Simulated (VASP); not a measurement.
Level of theory: LDA (Ceperley-Alder, Perdew-Zunger), VASP's LDA PAW potentials (set 64) (plane waves; VASP 6.6.1).

Input for VASP

KPOINTS:
```
Automatic mesh
0
gamma
7 7 4
```

**INCAR**
```
SYSTEM  =  La2O3
PREC  =  Accurate; ENCUT  =  620; LREAL  =  F
LASPH  =  T
EDIFF  =  1E-6; NELM  =  100; ALGO  =  Normal
LMAXMIX  =  6
ISMEAR  =  0; SIGMA  =  0.05
IBRION  =  2; NSW  =  40; ISIF  =  4
EDIFFG  =  -0.005
LWAVE  =  F; LCHARG  =  F
```

POSCAR:
```
La2O3
1
    1.9219282939    -3.3288773674     0.0000000000
    1.9219282939     3.3288773674     0.0000000000
    0.0000000000     0.0000000000     5.8871606954
La O
2 3
Direct
  0.3333330000   0.6666670000   0.2438360648
  0.6666670000   0.3333330000   0.7561639352
  0.0000000000   0.0000000000   1.0000000000
  0.3333330000   0.6666670000   0.6464247534
  0.6666670000   0.3333330000   0.3535752466
```

POTCAR, in this order: La O (LDA.64 set). Program: vasp_std.

Output of the run:

### OSZICAR
```
       N       E                     dE             d eps       ncg     rms          rms(c)
DAV:   1     0.482663355524E+03    0.48266E+03   -0.17708E+04  1384   0.301E+03
DAV:   2     0.958375303332E+02   -0.38683E+03   -0.38095E+03  1944   0.426E+02
DAV:   3    -0.310774239142E+02   -0.12691E+03   -0.12450E+03  2544   0.234E+02
DAV:   4    -0.504116076420E+02   -0.19334E+02   -0.19324E+02  2392   0.965E+01
DAV:   5    -0.514532042538E+02   -0.10416E+01   -0.10413E+01  2504   0.270E+01    0.151E+01
DAV:   6    -0.461127615179E+02    0.53404E+01   -0.47815E+01  2072   0.445E+01    0.782E+00
DAV:   7    -0.459682848707E+02    0.14448E+00   -0.50552E+00  2544   0.242E+01    0.375E+00
DAV:   8    -0.458867710887E+02    0.81514E-01   -0.53862E-01  2376   0.647E+00    0.125E+00
DAV:   9    -0.458700568868E+02    0.16714E-01   -0.72805E-02  2384   0.230E+00    0.364E-01
DAV:  10    -0.458705063249E+02   -0.44944E-03   -0.26235E-02  2248   0.121E+00    0.174E-01
DAV:  11    -0.458706431032E+02   -0.13678E-03   -0.63848E-03  2536   0.672E-01    0.104E-01
DAV:  12    -0.458705994738E+02    0.43629E-04   -0.14840E-03  2400   0.268E-01    0.327E-02
DAV:  13    -0.458706076769E+02   -0.82032E-05   -0.43810E-04  2312   0.148E-01    0.241E-02
DAV:  14    -0.458705980319E+02    0.96450E-05   -0.78968E-05  2432   0.880E-02    0.456E-03
DAV:  15    -0.458705984639E+02   -0.43203E-06   -0.49585E-06  1856   0.191E-02
   1 F= -.45870598E+02 E0= -.45870598E+02  d E =-.458706E+02
       N       E                     dE             d eps       ncg     rms          rms(c)
DAV:   1    -0.458741115860E+02   -0.35136E-02   -0.97686E-01  2240   0.112E+01    0.386E-01
DAV:   2    -0.458763676892E+02   -0.22561E-02   -0.59095E-02  2224   0.186E+00    0.250E-01
DAV:   3    -0.458753090199E+02    0.10587E-02   -0.53616E-03  2632   0.756E-01    0.126E-01
DAV:   4    -0.458750376769E+02    0.27134E-03   -0.14463E-03  2616   0.369E-01    0.571E-02
DAV:   5    -0.458749975607E+02    0.40116E-04   -0.61071E-04  2480   0.177E-01    0.204E-02
DAV:   6    -0.458749942598E+02    0.33009E-05   -0.66046E-05  2200   0.734E-02    0.976E-03
DAV:   7    -0.458749953071E+02   -0.10472E-05   -0.21723E-05  2288   0.366E-02    0.779E-03
DAV:   8    -0.458749941758E+02    0.11312E-05   -0.46969E-06  1360   0.184E-02    0.285E-03
DAV:   9    -0.458749942091E+02   -0.33228E-07   -0.33222E-06  1512   0.182E-02
   2 F= -.45874994E+02 E0= -.45874994E+02  d E =-.439575E-02
       N       E                     dE             d eps       ncg     rms          rms(c)
DAV:   1    -0.458750190839E+02   -0.24908E-04   -0.91059E-03  2288   0.110E+00    0.372E-02
DAV:   2    -0.458750372913E+02   -0.18207E-04   -0.52199E-04  2248   0.175E-01    0.236E-02
DAV:   3    -0.458750278226E+02    0.94687E-05   -0.49865E-05  2656   0.716E-02    0.117E-02
DAV:   4    -0.458750253133E+02    0.25093E-05   -0.98033E-06  2376   0.319E-02    0.506E-03
DAV:   5    -0.458750250136E+02    0.29975E-06   -0.41641E-06  1424   0.186E-02
   3 F= -.45875025E+02 E0= -.45875025E+02  d E =-.442655E-02
       N       E                     dE             d eps       ncg     rms          rms(c)
DAV:   1    -0.458774764783E+02   -0.24512E-02   -0.34062E-01  1864   0.919E+00    0.303E-01
DAV:   2    -0.458773497734E+02    0.12670E-03   -0.23209E-02  2416   0.179E+00    0.181E-01
DAV:   3    -0.458763676957E+02    0.98208E-03   -0.29508E-03  2664   0.634E-01    0.315E-02
DAV:   4    -0.458763724042E+02   -0.47086E-05   -0.13836E-04  2128   0.976E-02    0.199E-02
DAV:   5    -0.458763703176E+02    0.20866E-05   -0.13621E-05  2368   0.400E-02    0.775E-03
DAV:   6    -0.458763699201E+02    0.39751E-06   -0.26832E-06  1456   0.190E-02
   4 F= -.45876370E+02 E0= -.45876370E+02  d E =-.134491E-02
       N       E                     dE             d eps       ncg     rms          rms(c)
DAV:   1    -0.458785091685E+02   -0.21389E-02   -0.48605E-01  1864   0.110E+01    0.363E-01
DAV:   2    -0.458783284702E+02    0.18070E-03   -0.33218E-02  2416   0.214E+00    0.217E-01
DAV:   3    -0.458769201999E+02    0.14083E-02   -0.42235E-03  2664   0.759E-01    0.375E-02
DAV:   4    -0.458769274825E+02   -0.72825E-05   -0.19758E-04  2176   0.116E-01    0.238E-02
DAV:   5    -0.458769244846E+02    0.29979E-05   -0.19514E-05  2584   0.469E-02    0.903E-03
DAV:   6    -0.458769238570E+02    0.62764E-06   -0.27920E-06  1376   0.203E-02
   5 F= -.45876924E+02 E0= -.45876924E+02  d E =-.189884E-02
       N       E                     dE             d eps       ncg     rms          rms(c)
DAV:   1    -0.458761752279E+02    0.74926E-03   -0.25976E-01  1704   0.357E+00    0.750E-02
DAV:   2    -0.458773754009E+02   -0.12002E-02   -0.12412E-02  2048   0.131E+00    0.497E-02
DAV:   3    -0.458773592939E+02    0.16107E-04   -0.39720E-04  2488   0.192E-01    0.366E-02
DAV:   4    -0.458773138789E+02    0.45415E-04   -0.26681E-04  1944   0.136E-01    0.106E-02
DAV:   5    -0.458773164218E+02   -0.25428E-05   -0.55512E-05  2288   0.802E-02    0.625E-03
DAV:   6    -0.458773167685E+02   -0.34673E-06   -0.13111E-05  2248   0.267E-02    0.460E-03
DAV:   7    -0.458773163044E+02    0.46414E-06   -0.33568E-06  1328   0.175E-02
   6 F= -.45877316E+02 E0= -.45877316E+02  d E =-.392447E-03
       N       E                     dE             d eps       ncg     rms          rms(c)
DAV:   1    -0.458771310331E+02    0.18574E-03   -0.52990E-02  1704   0.161E+00    0.341E-02
DAV:   2    -0.458773775652E+02   -0.24653E-03   -0.25563E-03  2072   0.594E-01    0.228E-02
DAV:   3    -0.458773737006E+02    0.38646E-05   -0.79004E-05  2472   0.852E-02    0.168E-02
DAV:   4    -0.458773644039E+02    0.92968E-05   -0.68652E-05  1952   0.683E-02    0.583E-03
DAV:   5    -0.458773645599E+02   -0.15597E-06   -0.13758E-05  2264   0.400E-02    0.368E-03
DAV:   6    -0.458773646949E+02   -0.13504E-06   -0.55026E-06  1592   0.170E-02
   7 F= -.45877365E+02 E0= -.45877365E+02  d E =-.440838E-03
```

OUTCAR:
```
------------------------ aborting loop because EDIFF is reached ----------------------------------------
  FORCE on cell =-STRESS in cart. coord.  units (eV):
  Direction    XX          YY          ZZ          XY          YZ          ZX
  --------------------------------------------------------------------------------------
  Total        1.7797903      1.7797902      1.7856805      0.0000000      0.0000000      0.0000000
  in kB       37.8537193     37.8537168     37.9789951      0.0000000      0.0000000      0.0000000
  external PRESSURE =      37.8954771 kB  Pullay stress =       0.0000000 kB
  volume of cell :       75.33
      direct lattice vectors                 reciprocal lattice vectors
     1.932855525 -3.347803863  0.000000000     0.258684622 -0.149351641 -0.000000000
     1.932855525  3.347803863 -0.000000000     0.258684622  0.149351641  0.000000000
     0.000000000 -0.000000000  5.820783791     0.000000000  0.000000000  0.171798169
 POSITION                                       TOTAL-FORCE (eV/Angst)
 -----------------------------------------------------------------------------------
      1.93286      1.11594      1.40348         0.000000     -0.000000      0.001448
      1.93286     -1.11594      4.41730         0.000000      0.000000     -0.001448
      0.00000      0.00000     -0.00000        -0.000000      0.000000      0.000000
      1.93286      1.11594      3.77590        -0.000000      0.000000      0.000895
      1.93286     -1.11594      2.04489         0.000000     -0.000000     -0.000895
 -----------------------------------------------------------------------------------
    total drift:                                0.000000     -0.000000      0.000000
  FREE ENERGIE OF THE ION-ELECTRON SYSTEM (eV)
  ---------------------------------------------------
  free  energy   TOTEN  =       -45.8773646949 eV

  energy  without entropy=      -45.8773646949  energy(sigma->0) =      -45.87736469

 reached required accuracy - stopping structural energy minimisation
```
(Selected blocks of OUTCAR.)

**CONTCAR**
```
La2O3
   1.00000000000000
     1.9328555249412747   -3.3478038631011944    0.0000000000000000
     1.9328555249412747    3.3478038631011944   -0.0000000000000000
     0.0000000000000000   -0.0000000000000000    5.8207837910893154
  La              O
     2     3
Direct
     0.3333330000000032    0.6666669999999968    0.2411159858709680
     0.6666669999999968    0.3333330000000032    0.7588840141290321
     0.0000000000000000    0.0000000000000000    0.0000000000000000
     0.3333330000000032    0.6666669999999968    0.6486921325244632
     0.6666669999999968    0.3333330000000032    0.3513078674755368
```

OUTCAR:
```
 val. band max:        6.5226589016   @ k =   0.2857   0.2857   0.5000

 cond. band min:      10.3394500508   @ k =   0.2857   0.2857   0.0000


 Fermi energy:         6.8128361821

 k-point     1 :       0.0000    0.0000    0.0000
  band No.  band energies     occupation
      1     -22.9341      2.00000
      2     -22.5358      2.00000
      3     -10.4938      2.00000
      4      -9.0126      2.00000
      5      -8.5946      2.00000
      6      -6.4296      2.00000
      7      -6.4295      2.00000
      8      -6.0747      2.00000
      9      -6.0747      2.00000
     10      -5.8763      2.00000
     11      -5.1939      2.00000
     12       3.7475      2.00000
     13       3.7475      2.00000
     14       4.1746      2.00000
     15       4.1746      2.00000
     16       4.4056      2.00000
     17       4.6171      2.00000
     18       6.0074      2.00000
     19       6.0075      2.00000
     20       6.2900      2.00000
     21      10.9099      0.00000
     22      10.9538      0.00000
     23      10.9538      0.00000
     24      12.1121      0.00000

 k-point     2 :       0.1429   -0.0000    0.0000
  band No.  band energies     occupation
      1     -22.8853      2.00000
      2     -22.5199      2.00000
      3     -10.4584      2.00000
      4      -9.4320      2.00000
      5      -8.9427      2.00000
      6      -6.5402      2.00000
      7      -6.1377      2.00000
      8      -6.0990      2.00000
      9      -5.9331      2.00000
     10      -5.8728      2.00000
     11      -5.1265      2.00000
     12       3.8287      2.00000
     13       3.9654      2.00000
     14       4.0922      2.00000
     15       4.3283      2.00000
     16       4.4861      2.00000
     17       5.1840      2.00000
     18       5.7112      2.00000
     19       6.0186      2.00000
     20       6.2379      2.00000
     21      10.9709      0.00000
     22      11.1038      0.00000
     23      11.1425      0.00000
     24      12.0419      0.00000
...
```

The compound is La2O3 in the a-type structure. This cell is one point of a volume scan, at 0.97 of the reference volume. Symmetry was kept, so distortions that lower it aren't found.
